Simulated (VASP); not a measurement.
# Hf2As (Fm-3m) in VASP: notebook

Runs on Hf2As. Level: PBE. Tasks: single point, relaxation of cell and atoms.

Everything below comes from runs of VASP 6.6.1. Logs are shortened: lines on timing, memory, paths and dates and some standing lists are left out, and cuts for length are marked.

### Step 1. The cell of the first run

It takes space group Fm-3m (No. 225, cubic). Conventional cell: a = 6.339 Å, b = 6.339 Å, c = 6.339 Å, α = 90.00°, β = 90.00°, γ = 90.00°. Within 3.6 Å of Hf (site symmetry -43m) lie 4 As at 2.74 Å and 6 Hf at 3.17 Å. As (site symmetry m-3m) has 8 Hf at 2.74 Å within 3.6 Å.

The cell was built from a structure type or drawn by symmetry, and may not be a known phase.

### Step 2. Single point, PBE

File INCAR:

```
PREC     = Accurate       # precision mode
ENCUT    = 520            # plane-wave cutoff, eV
EDIFF    = 1E-7           # SCF threshold, eV
ISMEAR   = 0              # smearing method
SIGMA    = 0.1            # smearing width, eV
LREAL    = False          # projectors in reciprocal space
LASPH    = True           # aspherical terms in the spheres
NELM     = 100            # most SCF steps
ALGO     = Normal         # electronic algorithm
ISIF     = 2              # what is computed and relaxed
LWAVE    = False          # write WAVECAR
LCHARG   = False          # write CHGCAR
GGA      = PE             # functional
NBANDS   = 20             # bands
```

File KPOINTS:

```
regular mesh
0
Gamma
  12 12 12
```

File POSCAR:

```
Hf2As
1.0
    0.0000000000      3.1694494225      3.1694494225
    3.1694494225      0.0000000000      3.1694494225
    3.1694494225      3.1694494225      0.0000000000
Hf As
2 1
Direct
    0.2500000000      0.2500000000      0.2500000000
    0.7500000000      0.7500000000      0.7500000000
    0.0000000000      0.0000000000      0.0000000000
```

Potentials or basis: VASP PAW PBE potentials, release 64 (Hf_pv, As).

Command:

```
> cat potpaw_PBE.64/Hf_pv/POTCAR potpaw_PBE.64/As/POTCAR > POTCAR
> mpirun -np 1 vasp_std > vasp.out
```

OUTCAR:

```text
PREC = Accurate
   ENCUT = 520
   EDIFF = 1E-7
   ISMEAR = 0
   LREAL = False
   LASPH = True
   NELM = 100
   ISIF = 2
   GGA = PE

 ion  position               nearest neighbor table
   1  0.250  0.250  0.250-   3 2.74   3 2.74   3 2.74   3 2.74   2 3.17   2 3.17   2 3.17   2 3.17
                             2 3.17   2 3.17
   2  0.750  0.750  0.750-   3 2.74   3 2.74   3 2.74   3 2.74   1 3.17   1 3.17   1 3.17   1 3.17
                             1 3.17   1 3.17
   3  0.000  0.000  0.000-   2 2.74   2 2.74   2 2.74   1 2.74   2 2.74   1 2.74   1 2.74   1 2.74

  LATTYP: Found a face centered cubic cell.
 ALAT       =     6.3388988450

  Lattice vectors:

 A1 = (   0.0000000000,   3.1694494225,   3.1694494225)
 A2 = (   3.1694494225,   0.0000000000,   3.1694494225)
 A3 = (   3.1694494225,   3.1694494225,   0.0000000000)

Analysis of symmetry for initial positions (statically):
=====================================================================
 Subroutine PRICEL returns:
 Original cell was already a primitive cell.

 Routine SETGRP: Setting up the symmetry group for a
 face centered cubic supercell.

 Subroutine GETGRP returns: Found 48 space group operations
 (whereof 48 operations were pure point group operations)
 out of a pool of 48 trial point group operations.

The static configuration has the point symmetry O_h .

Analysis of symmetry for dynamics (positions and initial velocities):
=====================================================================
 Subroutine PRICEL returns:
 Original cell was already a primitive cell.

 Routine SETGRP: Setting up the symmetry group for a
 face centered cubic supercell.

 Subroutine GETGRP returns: Found 48 space group operations
 (whereof 48 operations were pure point group operations)
 out of a pool of 48 trial point group operations.

The dynamic configuration has the point symmetry O_h .

 Subroutine INISYM returns: Found 48 space group operations
 (whereof 48 operations are pure point group operations),
 and found     1 'primitive' translations

----------------------------------------------------------------------------------------

                                     Primitive cell

  volume of cell :      63.6768

  direct lattice vectors                    reciprocal lattice vectors
     0.000000000  3.169449423  3.169449423    -0.157756106  0.157756106  0.157756106
     3.169449423  0.000000000  3.169449423     0.157756106 -0.157756106  0.157756106
     3.169449423  3.169449423  0.000000000     0.157756106  0.157756106 -0.157756106

  length of vectors
     4.482278359  4.482278359  4.482278359     0.273241591  0.273241591  0.273241591

  position of ions in fractional coordinates (direct lattice)
     0.250000000  0.250000000  0.250000000
     0.750000000  0.750000000  0.750000000
     0.000000000  0.000000000  0.000000000

  ion indices of the primitive-cell ions
   primitive index   ion index
                 1           1
                 2           2
                 3           3

----------------------------------------------------------------------------------------

 KPOINTS: regular mesh

Automatic generation of k-mesh.
 Grid dimensions read from file:
 generate k-points for:   12   12   12

 Generating k-lattice:

  Cartesian coordinates                     Fractional coordinates (reciprocal lattice)
    -0.013146342  0.013146342  0.013146342     0.083333333  0.000000000  0.000000000
     0.013146342 -0.013146342  0.013146342     0.000000000  0.083333333  0.000000000
     0.013146342  0.013146342 -0.013146342     0.000000000  0.000000000  0.083333333

  Length of vectors
     0.022770133  0.022770133  0.022770133

  Shift w.r.t. Gamma in fractional coordinates (k-lattice)
     0.000000000  0.000000000  0.000000000

 Subroutine IBZKPT returns following result:
 ===========================================

 Found     72 irreducible k-points:

 Following reciprocal coordinates:
            Coordinates               Weight
  0.000000  0.000000  0.000000      1.000000
  0.083333  0.000000  0.000000      8.000000
  0.166667  0.000000  0.000000      8.000000
  0.250000  0.000000  0.000000      8.000000
  0.333333  0.000000  0.000000      8.000000
  0.416667  0.000000  0.000000      8.000000
[... 16 lines left out ...]
  0.500000  0.166667  0.000000     24.000000
 -0.416667  0.166667  0.000000     24.000000
 [... further k-points ...]
   k-points           NKPTS =     72   k-points in BZ     NKDIM =     72   number of bands    NBANDS=     20
   number of dos      NEDOS =    301   number of ions     NIONS =      3
   total plane-waves  NPLWV =  46656
   dimension x,y,z NGX =    36 NGY =   36 NGZ =   36
   dimension x,y,z NGXF=    72 NGYF=   72 NGZF=   72
   ions per type =               2   1
   NGX,Y,Z   is equivalent  to a cutoff of  13.35, 13.35, 13.35 a.u.
   NGXF,Y,Z  is equivalent  to a cutoff of  26.70, 26.70, 26.70 a.u.
 SYSTEM =  unknown system
   PREC   = accura    normal or accurate (medium, high low for compatibility)
   ISTART =      0    job   : 0-new  1-cont  2-samecut
   ICHARG =      2    charge: 1-file 2-atom 10-const
   ISPIN  =      1    spin polarized calculation?
   LNONCOLLINEAR =      F non collinear calculations
   LSORBIT =      F    spin-orbit coupling
   LASPH  =      T    aspherical Exc in radial PAW
   ENCUT  =  520.0 eV  38.22 Ry    6.18 a.u.   8.33  8.33  8.33*2*pi/ulx,y,z
   NELM   =    100;   NELMIN=  2; NELMDL= -5     # of ELM steps
   EDIFF  = 0.1E-06   stopping-criterion for ELM
   LREAL  =      F    real-space projection
   EDIFFG = 0.1E-05   stopping-criterion for IOM
   NSW    =      0    number of steps for IOM
   IBRION =     -1    ionic relax: 0-MD 1-quasi-New 2-CG
   NFREE  =      0    steps in history (QN), initial steepest desc. (CG)
   ISIF   =      2    stress and relaxation
   ISYM   =      2    0-nonsym 1-usesym 2-fastsym
   POTIM  = 0.5000    time-step for ionic-motion
   TEBEG  =    0.0;   TEEND  =   0.0 temperature during run
   PSTRESS=    0.0 pullay stress
   NELECT =      25.0000    total number of electrons
   NUPDOWN=      -1.0000    fix difference up-down
   EMIN   =  10.00;   EMAX   =-10.00  energy-range for DOS
   EFERMI =   0.00;   METHOD = LEGACY
   ISMEAR =     0;   SIGMA  =   0.10  broadening in eV -4-tet -1-fermi 0-gaus
   EFERMI_NEDOS =   21; number of points for ismear=-14 and -15
   IALGO  =     38    algorithm
   IMIX   =      4    mixing-type and parameters
     AMIX     =   0.40;   BMIX     =  1.00
     AMIX_MAG =   1.60;   BMIX_MAG =  1.00
  volume/ion in A,a.u.               =      21.23       143.24
  Fermi-wavevector in a.u.,A,eV,Ry     =   1.198747  2.265304 19.551508  1.436995
  Thomas-Fermi vector in A             =   2.334628
   LORBIT       =      0    0 simple, 1 ext, 2 COOP (PROOUT), +10 PAW based schemes
   GGA     = PE    functional components
   LHFCALC =     F    Hartree Fock is set to
   AEXX    =    0.0000 exact exchange contribution
   IVDW    =     0    specifies the selected vdW correction
   LEPSILON=     F    determine dielectric tensor
   LRPA    =     F    only Hartree local field effects (RPA)
 non-spin polarized calculation
 Gauss-broadening in eV      SIGMA  =   0.10
  energy-cutoff  :      520.00
  volume of cell :       63.68
 maximum number of plane-waves:      1736
 NGX is ok and might be reduce to    36
   NGX = 17   NGY = 17   NGZ = 17

 number of electron      25.0000000 magnetization

 Free energy of the ion-electron system (eV)
  ---------------------------------------------------
  ext. energy  EPLUGINS =         0.00000000
  ---------------------------------------------------
  free energy    TOTEN  =       -25.46587743 eV

  energy without entropy =      -25.45759594  energy(sigma->0) =      -25.46173669

 E-fermi :   5.5271     XC(G=0): -10.9586

 val. band max:        5.5162530202   @ k =  -0.3333   0.3333   0.0000
 cond. band min:       5.5339967676   @ k =  -0.4167   0.1667   0.0000
 fundamental gap:      0.0177437474
 Fermi energy:         5.5270610633

 k-point     1 :       0.0000    0.0000    0.0000
  band No.  band energies     occupation
      1     -25.3769      2.00000
      2     -25.3769      2.00000
      3     -25.3769      2.00000
      4     -25.0459      2.00000
      5     -25.0459      2.00000
      6     -25.0459      2.00000
[... 12 lines left out ...]
     19      10.4589      0.00000
     20      11.1370      0.00000

 k-point     2 :       0.0833    0.0000    0.0000
  band No.  band energies     occupation
      1     -25.3733      2.00000
      2     -25.3718      2.00000
      3     -25.3718      2.00000
      4     -25.0539      2.00000
      5     -25.0520      2.00000
      6     -25.0520      2.00000
[... 12 lines left out ...]
     19      10.5587      0.00000
     20      10.7430      0.00000

 k-point     3 :       0.1667    0.0000    0.0000
  band No.  band energies     occupation
      1     -25.3623      2.00000
      2     -25.3567      2.00000
      3     -25.3567      2.00000
      4     -25.0769      2.00000
      5     -25.0700      2.00000
      6     -25.0700      2.00000
[... 12 lines left out ...]
     19       9.7116      0.00000
     20      11.1317      0.00000

 k-point     4 :       0.2500    0.0000    0.0000
  band No.  band energies     occupation
      1     -25.3438      2.00000
      2     -25.3323      2.00000
      3     -25.3323      2.00000
      4     -25.1116      2.00000
      5     -25.0982      2.00000
      6     -25.0982      2.00000
[... 429 lines left out ...]
 k-point    23 :       0.5000    0.1667    0.0000
  band No.  band energies     occupation
      1     -25.3711      2.00000
      2     -25.3390      2.00000
      3     -25.3293      2.00000
      4     -25.1221      2.00000
      5     -25.1098      2.00000
      6     -25.0918      2.00000
[... 12 lines left out ...]
     19      10.0276      0.00000
     20      11.3191      0.00000

 k-point    24 :      -0.4167    0.1667    0.0000
  band No.  band energies     occupation
      1     -25.3989      2.00000
      2     -25.3039      2.00000
      3     -25.2887      2.00000
      4     -25.1653      2.00000
      5     -25.1508      2.00000
      6     -25.0577      2.00000
[... 12 lines left out ...]
     19      10.1471      0.00000
     20      11.4326      0.00000

 [... further k-points ...]

------------------------ aborting loop because EDIFF is reached ----------------------------------------

  FORCE on cell =-STRESS in cart. coord.  units (eV):
  Direction    XX          YY          ZZ          XY          YZ          ZX
  --------------------------------------------------------------------------------------
  -------------------------------------------------------------------------------------
  Total       -0.0663639     -0.0663639     -0.0663639      0.0000000      0.0000000      0.0000000
  in kB       -1.6697869     -1.6697869     -1.6697869      0.0000000      0.0000000      0.0000000
  external PRESSURE =      -1.6697869 kB  Pullay stress =       0.0000000 kB

 VOLUME and BASIS-vectors are now :
 -----------------------------------------------------------------------------
  energy-cutoff  :      520.00
  volume of cell :       63.68
      direct lattice vectors                 reciprocal lattice vectors
     0.000000000  3.169449423  3.169449423    -0.157756106  0.157756106  0.157756106
     3.169449423  0.000000000  3.169449423     0.157756106 -0.157756106  0.157756106
     3.169449423  3.169449423  0.000000000     0.157756106  0.157756106 -0.157756106

 POSITION                                       TOTAL-FORCE (eV/Angst)
 -----------------------------------------------------------------------------------
      1.58472      1.58472      1.58472         0.000000     -0.000000      0.000000
      4.75417      4.75417      4.75417        -0.000000      0.000000     -0.000000
      0.00000      0.00000      0.00000        -0.000000     -0.000000     -0.000000
 -----------------------------------------------------------------------------------
    total drift:                                0.000000      0.000000      0.000000

  FREE ENERGIE OF THE ION-ELECTRON SYSTEM (eV)
  ---------------------------------------------------
  free  energy   TOTEN  =       -25.4658774324 eV

  energy  without entropy=      -25.4575959449  energy(sigma->0) =      -25.46173669
```

Wall time 78 s (1 thread of Intel Xeon Platinum 8259CL at 2.50GHz (Skylake/Cascade Lake), shared host); peak memory 0.25 GiB.

Results:

```yaml
Free_energy: -25.4659 eV
Pressure: -0.2 GPa
Band_gap_on_the_k_mesh: zero (an odd number of electrons rules out a gap without spin polarisation)
```

Levels at points of the mesh, in eV from the Fermi level:
```
           k point  band 11  band 12  band 13  band 14  band 15  band 16
(0.00, 0.00, 0.00)    -1.77    -1.77    -1.08     3.99     3.99     3.99
(0.50, 0.00, 0.00)    -0.16    -0.16     0.09     0.36     1.40     1.40
(0.50, 0.50, 0.00)    -2.17    -1.75    -0.80     1.99     1.99     2.12
```

Caveat: spin-orbit coupling is left out, which moves the levels of the heavy elements.

### Step 3. Relaxation of cell and atoms, PBE

File INCAR:

```
PREC = Accurate
ENCUT = 600
EDIFF = 1E-7
ISMEAR = 0
SIGMA = 0.1
LREAL = F
LASPH = T
NELM = 100
ALGO = Normal
ISIF = 3
LWAVE = F
LCHARG = F
GGA = PE
IBRION = 2
NSW = 100
EDIFFG = -0.01
```

KPOINTS is that of step 2.

File POSCAR:

```
Hf2As
1.0
    0.0000000000      3.1682088553      3.1682088553
    3.1682088553      0.0000000000      3.1682088553
    3.1682088553      3.1682088553      0.0000000000
Hf As
2 1
Direct
    0.2500000000      0.2500000000      0.2500000000
    0.7500000000      0.7500000000      0.7500000000
    0.0000000000      0.0000000000      0.0000000000
```

Potentials or basis: VASP PAW PBE potentials, release 64 (Hf_pv, As).

Command:

```
> cat potpaw_PBE.64/Hf_pv/POTCAR potpaw_PBE.64/As/POTCAR > POTCAR
> mpirun -np 1 vasp_std > vasp.out
```

Run time: 77 s. Hardware: 1 thread of Intel Xeon Platinum 8259CL at 2.50GHz (Skylake/Cascade Lake), shared host; peak memory 0.26 GiB.

Results (log left out):

* Free energy: -25.4664 eV
* Pressure after relaxing: 0.0 GPa
* Band gap on the k mesh: zero (an odd number of electrons rules out a gap without spin polarisation)

Final structure:
```
CELL_PARAMETERS angstrom
0.00000 3.16821 3.16821
3.16821 0.00000 3.16821
3.16821 3.16821 0.00000
ATOMIC_POSITIONS crystal
Hf 0.25000 0.25000 0.25000
Hf 0.75000 0.75000 0.75000
As 0.00000 0.00000 0.00000
```

Levels at points of the mesh, in eV from the Fermi level:
| k point | band 11 | band 12 | band 13 | band 14 | band 15 | band 16 |
| --- | --- | --- | --- | --- | --- | --- |
| (0.00, 0.00, 0.00) | -1.77 | -1.77 | -1.08 | 3.99 | 3.99 | 3.99 |
| (0.50, 0.00, 0.00) | -0.16 | -0.16 | 0.10 | 0.36 | 1.40 | 1.40 |
| (0.50, 0.50, 0.00) | -2.17 | -1.75 | -0.81 | 1.99 | 1.99 | 2.12 |

Caveat: the relaxation stopped at its first step, so nothing moved; spin-orbit coupling is left out, which moves the levels of the heavy elements.

### Step 4. Single point, PBE

This run uses another cell than the first one, of 20.21 Å³/atom.

File INCAR:

```
SYSTEM = Hf2As
ALGO     = Normal         ! electronic algorithm
EDIFF    = 1E-6           ! SCF threshold, eV
ENCUT    = 520            ! plane-wave cutoff, eV
GGA      = PE             ! functional
ISIF     = 2              ! what is computed and relaxed
ISMEAR   = 0              ! smearing method
LASPH    = .TRUE.         ! aspherical terms in the spheres
LCHARG   = .FALSE.        ! write CHGCAR
LREAL    = .FALSE.        ! projectors in reciprocal space
LWAVE    = .FALSE.        ! write WAVECAR
NBANDS   = 20             ! bands
NELM     = 100            ! most SCF steps
PREC     = Accurate       ! precision mode
SIGMA    = 0.1            ! smearing width, eV
```

File KPOINTS:

```
k-points
0
G
  6 6 6
  0 0 0
```

File POSCAR:

```
Hf2As
1.0
    0.0000000000      3.1179796400      3.1179796400
    3.1179796400      0.0000000000      3.1179796400
    3.1179796400      3.1179796400      0.0000000000
Hf As
2 1
Direct
    0.2500000000      0.2500000000      0.2500000000
    0.7500000000      0.7500000000      0.7500000000
    0.0000000000      0.0000000000      0.0000000000
```

Command:

```
> cat potpaw_PBE.64/Hf_pv/POTCAR potpaw_PBE.64/As/POTCAR > POTCAR
> mpirun -np 1 vasp_std > vasp.out
```

Run time: 22 s. Hardware: 1 thread of Intel Xeon Platinum 8259CL at 2.50GHz (Skylake/Cascade Lake), shared host; peak memory 0.2 GiB.

The run converged. Its results:

- Free energy: -25.3910 eV
- Pressure: 6.0 GPa
- Band gap on the k mesh: zero (an odd number of electrons rules out a gap without spin polarisation)

Levels at points of the mesh, in eV from the Fermi level:
| k point | band 8 | band 9 | band 10 | band 11 | band 12 | band 13 | band 14 | band 15 | band 16 | band 17 |
| --- | --- | --- | --- | --- | --- | --- | --- | --- | --- | --- |
| (0.00, 0.00, 0.00) | -4.89 | -4.89 | -4.89 | -1.89 | -1.89 | -0.91 | 4.24 | 4.24 | 4.24 | 5.22 |
| (0.50, 0.00, 0.00) | -5.76 | -4.04 | -4.04 | -0.18 | -0.18 | 0.23 | 0.34 | 1.46 | 1.46 | 1.52 |
| (0.50, 0.50, 0.00) | -6.52 | -3.31 | -3.31 | -2.29 | -1.77 | -0.86 | 2.07 | 2.07 | 2.22 | 2.22 |

Caveat: the cell stands under pressure; spin-orbit coupling is left out, which moves the levels of the heavy elements.

### Step 5. Summary

```tsv
task	cell	k mesh	cutoff (eV)	gap on the mesh (eV)	pressure (GPa)
single point	a = 4.482 Å, angles 60.0°, 3 atoms	12 × 12 × 12	520	none	-0.2
relaxation of cell and atoms	relaxed from a = 4.481 Å, angles 60.0°, 3 atoms	12 × 12 × 12	600	none	0.0
single point	a = 4.409 Å, angles 60.0°, 3 atoms	6 × 6 × 6	520	none	6.0
```

Alike in all rows: level PBE; potentials or basis VASP PAW PBE potentials, release 64 (Hf_pv, As); no spin polarisation; smearing gaussian 0.1 eV.

Caveats: spin-orbit coupling is left out, which moves the levels of the heavy elements; the relaxation stopped at its first step, so nothing moved (at least some runs); the cell stands under pressure (at least some runs).

Total energies depend on the potentials used, so only differences within one code and one set of settings carry meaning.
